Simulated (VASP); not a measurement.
# NiTe2 (Fm-3m) in VASP: settings compared, part 2 of 2

VASP 6.6.1.

**3. Relaxation of cell and atoms, PBE**

This run uses another cell than the first one, of 24.58 Å³/atom.

Contents of INCAR:

```
SYSTEM = NiTe2
PREC = Accurate
ENCUT = 600
EDIFF = 1E-7
ISMEAR = -1
SIGMA = 0.02
LREAL = .FALSE.
LASPH = .TRUE.
NELM = 120
ALGO = Normal
ISIF = 3
LWAVE = .FALSE.
LCHARG = .FALSE.
GGA = PE
IBRION = 2
NSW = 80
EDIFFG = -0.005
GGA_COMPAT = .FALSE.
NELMIN = 4
```

Contents of KPOINTS:

```
regular mesh
0
G
  6 6 6
  0 0 0
```

Contents of POSCAR:

```
NiTe2
1.0
    0.0000000000      3.3283682527      3.3283682527
    3.3283682527      0.0000000000      3.3283682527
    3.3283682527      3.3283682527      0.0000000000
Ni Te
1 2
Direct
    0.0000000000      0.0000000000      0.0000000000
    0.2500000000      0.2500000000      0.2500000000
    0.7500000000      0.7500000000      0.7500000000
```

Potentials or basis: VASP PAW PBE potentials, release 64 (Ni, Te).

Started as:

```
> cat potpaw_PBE.64/Ni/POTCAR potpaw_PBE.64/Te/POTCAR > POTCAR
> mpirun -np 1 vasp_std > vasp.out
```

OUTCAR:

```text
SYSTEM = NiTe2
   PREC = Accurate
   ENCUT = 600
   EDIFF = 1E-7
   ISMEAR = -1
   LREAL = .FALSE.
   LASPH = .TRUE.
   NELM = 120
   ISIF = 3
   GGA = PE
   IBRION = 2
   NSW = 80
   EDIFFG = -0.005
   NELMIN = 4

 ion  position               nearest neighbor table
   1  0.000  0.000  0.000-   3 2.88   3 2.88   3 2.88   2 2.88   3 2.88   2 2.88   2 2.88   2 2.88

   2  0.250  0.250  0.250-   1 2.88   1 2.88   1 2.88   1 2.88   3 3.33   3 3.33   3 3.33   3 3.33
                             3 3.33   3 3.33
   3  0.750  0.750  0.750-   1 2.88   1 2.88   1 2.88   1 2.88   2 3.33   2 3.33   2 3.33   2 3.33
                             2 3.33   2 3.33

  LATTYP: Found a face centered cubic cell.
 ALAT       =     6.6567365054

  Lattice vectors:

 A1 = (   0.0000000000,   3.3283682527,   3.3283682527)
 A2 = (   3.3283682527,   0.0000000000,   3.3283682527)
 A3 = (   3.3283682527,   3.3283682527,   0.0000000000)

Analysis of symmetry for initial positions (statically):
=====================================================================
 Subroutine PRICEL returns:
 Original cell was already a primitive cell.

 Routine SETGRP: Setting up the symmetry group for a
 face centered cubic supercell.

 Subroutine GETGRP returns: Found 48 space group operations
 (whereof 48 operations were pure point group operations)
 out of a pool of 48 trial point group operations.

The static configuration has the point symmetry O_h .

Analysis of symmetry for dynamics (positions and initial velocities):
=====================================================================
 Subroutine PRICEL returns:
 Original cell was already a primitive cell.

 Routine SETGRP: Setting up the symmetry group for a
 face centered cubic supercell.

 Subroutine GETGRP returns: Found 48 space group operations
 (whereof 48 operations were pure point group operations)
 out of a pool of 48 trial point group operations.

[... 105 lines left out ...]
   NUPDOWN=      -1.0000    fix difference up-down
   EMIN   =  10.00;   EMAX   =-10.00  energy-range for DOS
   EFERMI =   0.00;   METHOD = LEGACY
   ISMEAR =    -1;   SIGMA  =   0.02  broadening in eV -4-tet -1-fermi 0-gaus
   EFERMI_NEDOS =   21; number of points for ismear=-14 and -15
   IALGO  =     38    algorithm
   IMIX   =      4    mixing-type and parameters
     AMIX     =   0.40;   BMIX     =  1.00
     AMIX_MAG =   1.60;   BMIX_MAG =  1.00
  volume/ion in A,a.u.               =      24.58       165.88
  Fermi-wavevector in a.u.,A,eV,Ry     =   1.093892  2.067156 16.280721  1.196599
  Thomas-Fermi vector in A             =   2.230186
   LORBIT       =      0    0 simple, 1 ext, 2 COOP (PROOUT), +10 PAW based schemes
   GGA     = PE    functional components
   LHFCALC =     F    Hartree Fock is set to
   AEXX    =    0.0000 exact exchange contribution
   IVDW    =     0    specifies the selected vdW correction
   LEPSILON=     F    determine dielectric tensor
   LRPA    =     F    only Hartree local field effects (RPA)
 conjugate gradient relaxation of ions
 non-spin polarized calculation
  energy-cutoff  :      600.00
  volume of cell :       73.74
 maximum number of plane-waves:      2488
 NGX is ok and might be reduce to    40
   NGX = 19   NGY = 19   NGZ = 19

--------------------------------------- Ionic step        1  -------------------------------------------

 number of electron      22.0000005 magnetization

 Free energy of the ion-electron system (eV)
  ---------------------------------------------------
  ext. energy  EPLUGINS =         0.00000000
  ---------------------------------------------------
  free energy    TOTEN  =       -11.36215247 eV

  energy without entropy =      -11.35560061  energy(sigma->0) =      -11.35887654

------------------------ aborting loop because EDIFF is reached ----------------------------------------

  FORCE on cell =-STRESS in cart. coord.  units (eV):
  Direction    XX          YY          ZZ          XY          YZ          ZX
  --------------------------------------------------------------------------------------
  -------------------------------------------------------------------------------------
  Total       -1.2504906     -1.2504906     -1.2504906     -0.0000000      0.0000000      0.0000000
  in kB      -27.1685775    -27.1685775    -27.1685775     -0.0000000      0.0000000      0.0000000
  external PRESSURE =     -27.1685775 kB  Pullay stress =       0.0000000 kB
[... 61 lines left out ...]
--------------------------------------- Ionic step        3  -------------------------------------------

 number of electron      21.9999993 magnetization

 Free energy of the ion-electron system (eV)
  ---------------------------------------------------
  ext. energy  EPLUGINS =         0.00000000
  ---------------------------------------------------
  free energy    TOTEN  =       -11.38846957 eV

  energy without entropy =      -11.38308625  energy(sigma->0) =      -11.38577791

 E-fermi :   8.1209     XC(G=0): -10.2573

 val. band max:        8.1155731609   @ k =  -0.3333   0.1667   0.0000
 cond. band min:       8.1671945926   @ k =   0.3333   0.1667   0.0000
 fundamental gap:      0.0516214317
 Fermi energy:         8.1208749071

 k-point     1 :       0.0000    0.0000    0.0000
  band No.  band energies     occupation
      1      -5.9857      2.00000
      2      -1.0461      2.00000
      3       3.6092      2.00000
      4       3.6092      2.00000
      5       3.6092      2.00000
      6       6.3565      2.00000
      7       6.3565      2.00000
      8       7.8130      2.00000
      9       7.8130      2.00000
     10       7.8130      2.00000
     11       7.9047      1.99996
     12       7.9047      1.99996
     13       7.9047      1.99996
     14      10.6933      0.00000
[... 299 lines left out ...]
  FREE ENERGIE OF THE ION-ELECTRON SYSTEM (eV)
  ---------------------------------------------------
  free  energy   TOTEN  =       -11.3884695676 eV

  energy  without entropy=      -11.3830862516  energy(sigma->0) =      -11.38577791

 reached required accuracy - stopping structural energy minimisation
```

CONTCAR:

```text
NiTe2
   1.00000000000000
    -0.0000000000000000    3.2829463720720926    3.2829463720720926
     3.2829463720720926   -0.0000000000000000    3.2829463720720926
     3.2829463720720926    3.2829463720720926    0.0000000000000000
  Ni              Te
     1     2
Direct
     0.0000000000000000    0.0000000000000000    0.0000000000000000
     0.2500000000000000    0.2500000000000000    0.2500000000000000
     0.7500000000000000    0.7500000000000000    0.7500000000000000

  0.00000000E+00  0.00000000E+00  0.00000000E+00
  0.00000000E+00  0.00000000E+00  0.00000000E+00
  0.00000000E+00  0.00000000E+00  0.00000000E+00
```

It took 99 s on 1 thread of Intel Xeon 8481C, shared host; peak memory 0.25 GiB.

What came out:

```yaml
Free_energy: -11.3885 eV
Relaxed_volume: 23.59 Å³/atom
Relaxed_cell: a = 4.643 Å, b = 4.643 Å, c = 4.643 Å, α = 60.00°, β = 60.00°, γ = 60.00°
Space_group_after_relaxing_to_0.1_Å: Fm-3m (No. 225)
Energy_gained_by_relaxing: 8.8 meV/atom
Ionic_steps: 3
Pressure_after_relaxing: 0.0 GPa
Band_gap_on_the_k_mesh: zero (bands 11 and 12 overlap by 1.27 eV)
```

The path:
```
step  energy change (eV)  largest force (eV/Å)  pressure (GPa)  volume (Å³)
   1              0.0000                0.0000           -2.72        73.74
   2             -0.0199                0.0000            1.51        69.38
   3             -0.0263                0.0000            0.02        70.77
```

Final structure:
```yaml
crystal:
  lattice:
    - [0.00000, 3.28295, 3.28295]
    - [3.28295, 0.00000, 3.28295]
    - [3.28295, 3.28295, 0.00000]
  atoms:
    - { symbol: Ni, position: [0.00000, 0.00000, 0.00000] }
    - { symbol: Te, position: [0.25000, 0.25000, 0.25000] }
    - { symbol: Te, position: [0.75000, 0.75000, 0.75000] }
```

Levels at points of the mesh, in eV from the Fermi level:
```csv
k point,band 8,band 9,band 10,band 11,band 12,band 13,band 14,band 15
"(0.00, 0.00, 0.00)",-0.31,-0.31,-0.31,-0.22,-0.22,-0.22,2.57,2.57
"(0.50, 0.00, 0.00)",-2.48,-1.71,-1.71,-1.14,-0.12,-0.12,4.88,6.08
"(0.50, 0.50, 0.00)",-1.90,-1.63,-1.26,0.93,2.11,2.11,2.57,6.67
```

Caveat: the structure was generated, so it needn't be the stable form of NiTe2; spin-orbit coupling is left out, which moves the levels of the heavy elements.

**4. Single point, r2SCAN**

This run uses another cell than the first one, of 23.37 Å³/atom.

Contents of POSCAR:

```
NiTe2
1.0
    0.0000000000      3.2727162559      3.2727162559
    3.2727162559      0.0000000000      3.2727162559
    3.2727162559      3.2727162559      0.0000000000
Ni Te
1 2
Direct
    0.0000000000      0.0000000000      0.0000000000
    0.2500000000      0.2500000000      0.2500000000
    0.7500000000      0.7500000000      0.7500000000
```

Contents of INCAR.step1:

```
SYSTEM = NiTe2
PREC = Accurate
ENCUT = 660
ISMEAR = -1
SIGMA = 0.02
LREAL = .False.
LASPH = .True.
NELM = 120
NBANDS = 18
GGA = PE
ALGO = Normal
EDIFF = 1E-5
LWAVE = .True.
LCHARG = .False.
GGA_COMPAT = .False.
```

Contents of INCAR.step2:

```
SYSTEM = NiTe2
PREC = Accurate
ENCUT = 660
EDIFF = 1E-6
ISMEAR = -1
SIGMA = 0.02
LREAL = .False.
LASPH = .True.
NELM = 120
ALGO = Normal
ISIF = 2
LWAVE = .False.
LCHARG = .False.
METAGGA = R2SCAN
LMIXTAU = .True.
NBANDS = 18
ISTART = 1
GGA_COMPAT = .False.
```

Contents of KPOINTS:

```
regular mesh
0
Gamma
  8 8 8
  0 0 0
```

Started as:

```
> cat potpaw_PBE.64/Ni/POTCAR potpaw_PBE.64/Te/POTCAR > POTCAR
> cp INCAR.step1 INCAR
> mpirun -np 1 vasp_std > vasp.out
> cp INCAR.step2 INCAR
> mpirun -np 1 vasp_std > vasp.out
```

Run time: 2.6 min. Hardware: 1 thread of Intel Xeon 8481C, shared host; peak memory 0.29 GiB.

Results (log left out):

| Property | Result |
| --- | --- |
| Free energy | -62.1451 eV |
| Pressure | -0.2 GPa |
| Band gap on the k mesh | zero (bands 11 and 12 overlap by 1.64 eV) |

Levels at points of the mesh, in eV from the Fermi level:
| k point | band 7 | band 8 | band 9 | band 10 | band 11 | band 12 | band 13 | band 14 | band 15 | band 16 |
| --- | --- | --- | --- | --- | --- | --- | --- | --- | --- | --- |
| (0.00, 0.00, 0.00) | -1.91 | -0.33 | -0.33 | -0.33 | -0.30 | -0.30 | -0.30 | 2.77 | 2.77 | 2.77 |
| (0.50, 0.00, 0.00) | -3.31 | -2.56 | -1.83 | -1.83 | -1.14 | -0.16 | -0.16 | 5.28 | 6.45 | 6.45 |
| (0.50, 0.50, 0.00) | -2.24 | -2.01 | -1.77 | -1.28 | 1.02 | 2.19 | 2.19 | 2.70 | 7.02 | 7.36 |

Caveat: the structure was generated, so it needn't be the stable form of NiTe2; the PAW data sets were made with another functional, which shifts forces and pressure a little; spin-orbit coupling is left out, which moves the levels of the heavy elements. Spin polarisation is off, so any magnetic state and its effect on volume and gap are missing.

**5. Overview**

| task | level | cell | k mesh | cutoff (eV) | gap on the mesh (eV) | pressure (GPa) |
| --- | --- | --- | --- | --- | --- | --- |
| single point | PBE | a = 4.644 Å, angles 60.0°, 3 atoms | 6 × 6 × 6 | 600 | none | -0.1 |
| relaxation of cell and atoms | PBE | relaxed from a = 4.707 Å, angles 60.0°, 3 atoms | 6 × 6 × 6 | 600 | none | 0.0 |
| single point | r2SCAN | a = 4.628 Å, angles 60.0°, 3 atoms | 8 × 8 × 8 | 660 | none | -0.2 |

Alike in all rows: potentials or basis VASP PAW PBE potentials, release 64 (Ni, Te); no spin polarisation; smearing fermi-dirac 0.02 eV.

Caveats: the structure was generated, so it needn't be the stable form of NiTe2; spin-orbit coupling is left out, which moves the levels of the heavy elements; the PAW data sets were made with another functional, which shifts forces and pressure a little (at least some runs).

Absolute energies hang on the potentials; compare differences alone.

The gap in the log of VASP goes by the Fermi energy; the results here count the filled bands.